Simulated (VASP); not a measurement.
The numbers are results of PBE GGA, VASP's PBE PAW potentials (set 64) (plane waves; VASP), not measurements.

Input for VASP

### KPOINTS
```
Regular mesh
0
Gamma
  7 7 1
0 0 0
```

INCAR:
```
ALGO=Normal
EDIFF=1E-6
ENCUT=400
GGA=PE
ISMEAR=0
LASPH=.TRUE.
LCHARG=.TRUE.
LMAXMIX=4
LREAL=.FALSE.
LWAVE=.FALSE.
NELM=100
PREC=Accurate
SIGMA=0.05
SYSTEM=Te2Mo
```

**POSCAR**
```
Te2Mo
1
    3.5545116696     0.0000001692     0.0000000000
   -1.7772561652     3.0782974740    -0.0000000000
   -0.0000000000     0.0000000000    21.4959042655
Mo Te
1 2
Direct
  0.6666670000   0.3333330000   0.5000000000
  0.3333330000   0.6666670000   0.4158189728
  0.3333330000   0.6666670000   0.5841810272
```

POTCAR, in this order: Mo_sv Te (PBE.64 set). Program: vasp_std.

The resulting files:

### OUTCAR
```
 ion  position               nearest neighbor table
   1  0.667  0.333  0.500-   2 2.74   3 2.74   2 2.74   3 2.74   2 2.74   3 2.74
   2  0.333  0.667  0.416-   1 2.74   1 2.74   1 2.74   3 3.62
   3  0.333  0.667  0.584-   1 2.74   1 2.74   1 2.74   2 3.62
  LATTYP: Found a hexagonal cell.
 ALAT       =     3.5545116696
 C/A-ratio  =     6.0474985775
 Subroutine PRICEL returns:
 Original cell was already a primitive cell.
 Subroutine GETGRP returns: Found 12 space group operations
The static configuration has the point symmetry D_3h.
The dynamic configuration has the point symmetry D_3h.
 Subroutine INISYM returns: Found 12 space group operations
 Subroutine IBZKPT returns following result:
 Found      8 irreducible k-points:

 Following reciprocal coordinates:
            Coordinates               Weight
  0.000000  0.000000  0.000000      1.000000
  0.142857  0.000000  0.000000      6.000000
  0.285714  0.000000  0.000000      6.000000
  0.428571  0.000000  0.000000      6.000000
  0.142857  0.142857  0.000000      6.000000
  0.285714  0.142857  0.000000     12.000000
  0.428571  0.142857  0.000000      6.000000
  0.285714  0.285714  0.000000      6.000000
   k-points           NKPTS =      8   k-points in BZ     NKDIM =      8   number of bands    NBANDS=     17
   number of dos      NEDOS =    301   number of ions     NIONS =      3
   total plane-waves  NPLWV =  80640
   dimension x,y,z NGX =    24 NGY =   24 NGZ =  140
   dimension x,y,z NGXF=    48 NGYF=   48 NGZF=  280
   ions per type =               1   2
   PREC   = accura    normal or accurate (medium, high low for compatibility)
   ISTART =      0    job   : 0-new  1-cont  2-samecut
   ICHARG =      2    charge: 1-file 2-atom 10-const
   ISPIN  =      1    spin polarized calculation?
   LNONCOLLINEAR =      F non collinear calculations
   LSORBIT =      F    spin-orbit coupling
   INIWAV =      1    electr: 0-lowe 1-rand  2-diag
   ENCUT  =  400.0 eV  29.40 Ry    5.42 a.u.   5.80  5.80 35.05*2*pi/ulx,y,z
...
```

### OSZICAR
```
       N       E                     dE             d eps       ncg     rms          rms(c)
DAV:   1     0.116445895190E+03    0.11645E+03   -0.11398E+04   400   0.936E+02
DAV:   2    -0.107465909489E+02   -0.12719E+03   -0.12539E+03   388   0.202E+02
DAV:   3    -0.185405284565E+02   -0.77939E+01   -0.77635E+01   380   0.456E+01
DAV:   4    -0.187049759766E+02   -0.16445E+00   -0.16431E+00   415   0.678E+00
DAV:   5    -0.187067031133E+02   -0.17271E-02   -0.17245E-02   351   0.734E-01    0.146E+01
DAV:   6    -0.183303307188E+02    0.37637E+00   -0.55849E+00   295   0.141E+01    0.623E+00
DAV:   7    -0.183022398024E+02    0.28091E-01   -0.57959E+00   275   0.120E+01    0.469E+00
DAV:   8    -0.180274184887E+02    0.27482E+00   -0.13321E+00   292   0.646E+00    0.153E+00
DAV:   9    -0.180292524105E+02   -0.18339E-02   -0.14095E-01   333   0.210E+00    0.771E-01
DAV:  10    -0.180224295873E+02    0.68228E-02   -0.31720E-02   303   0.106E+00    0.231E-01
DAV:  11    -0.180219260099E+02    0.50358E-03   -0.16464E-03   359   0.261E-01    0.759E-02
DAV:  12    -0.180219727157E+02   -0.46706E-04   -0.18339E-04   364   0.678E-02    0.396E-02
DAV:  13    -0.180219162941E+02    0.56422E-04   -0.54816E-04   336   0.111E-01    0.317E-02
DAV:  14    -0.180220791565E+02   -0.16286E-03   -0.66227E-05   347   0.318E-02    0.271E-02
DAV:  15    -0.180222722765E+02   -0.19312E-03   -0.32380E-05   344   0.320E-02    0.694E-03
DAV:  16    -0.180223689924E+02   -0.96716E-04   -0.76156E-06   335   0.160E-02    0.613E-03
DAV:  17    -0.180224266882E+02   -0.57696E-04   -0.32870E-06   292   0.732E-03    0.208E-03
DAV:  18    -0.180224399962E+02   -0.13308E-04   -0.57724E-07   253   0.386E-03    0.714E-04
DAV:  19    -0.180224456989E+02   -0.57026E-05   -0.19882E-07   231   0.147E-03    0.608E-04
DAV:  20    -0.180224467627E+02   -0.10639E-05   -0.17866E-08   153   0.531E-04    0.256E-04
DAV:  21    -0.180224472513E+02   -0.48860E-06   -0.23643E-08   163   0.461E-04
   1 F= -.18022447E+02 E0= -.18022447E+02  d E =-.485497E-29
```

**OUTCAR**
```
------------------------ aborting loop because EDIFF is reached ----------------------------------------
  FORCE on cell =-STRESS in cart. coord.  units (eV):
  Direction    XX          YY          ZZ          XY          YZ          ZX
  --------------------------------------------------------------------------------------
  Total       -0.1138002     -0.1138002     -0.1293491      0.0000000     -0.0000000      0.0000000
  in kB       -0.7751883     -0.7751884     -0.8811053      0.0000000     -0.0000000      0.0000000
  external PRESSURE =      -0.8104940 kB  Pullay stress =       0.0000000 kB
  volume of cell :      235.20
      direct lattice vectors                 reciprocal lattice vectors
     3.554511670  0.000000169  0.000000000     0.281332590  0.162427473  0.000000000
    -1.777256165  3.078297474  0.000000000    -0.000000015  0.324854885  0.000000000
     0.000000000  0.000000000 21.495904265     0.000000000  0.000000000  0.046520490
 POSITION                                       TOTAL-FORCE (eV/Angst)
 -----------------------------------------------------------------------------------
      1.77726      1.02610     10.74795         0.000000      0.000000      0.000000
     -0.00000      2.05220      8.93840        -0.000000     -0.000000      0.004769
     -0.00000      2.05220     12.55750         0.000000     -0.000000     -0.004769
 -----------------------------------------------------------------------------------
    total drift:                               -0.002594      0.001493      0.000000
  FREE ENERGIE OF THE ION-ELECTRON SYSTEM (eV)
  ---------------------------------------------------
  free  energy   TOTEN  =       -18.0224472513 eV

  energy  without entropy=      -18.0224472513  energy(sigma->0) =      -18.02244725
```
(Selected blocks of OUTCAR.)

The cell holds a wide vacuum, so values per volume refer to the whole cell.

The cell is a sheet with vacuum, built from a generated structure.
